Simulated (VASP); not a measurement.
Here is the system:

```
Na3Tl
1.0
    0.00000     3.85952     3.85952
    3.85952     0.00000     3.85952
    3.85952     3.85952     0.00000
Na Tl
3 1
Direct
  0.25000   0.25000   0.25000
  0.75000   0.75000   0.75000
  0.50000   0.50000   0.50000
  0.00000   0.00000   0.00000
```

These are PBEsol GGA with spin-orbit coupling, VASP's PBE PAW potentials (set 64) (plane waves; VASP) values and carry that method's errors. Settings: 400 eV cut-off, 6×6×6 Γ-centred mesh, Gaussian smearing of 0.050 eV, potentials Na_pv Tl_d.

### Question
The job: Na3Tl (space group Fm-3m), 4 atoms, PBEsol+SOC, static run, 400 eV, 6×6×6 Γ-centred mesh, then bands along six high-symmetry lines with 8 k-points each. Roughly how much core time does it take on a busy server core?

### Answer
About 7 core-minutes (one run on a shared machine, a rough figure). The time covers the band lines too. The self-consistent part had 16 irreducible k-points, 42 bands, up to 4228 plane-wave coefficients per band (both spinor components) and 11 electronic steps.

The structure comes from a computed database's Na3Tl entry (Fm-3m); how it stands against other phases isn't given here. It was relaxed first.
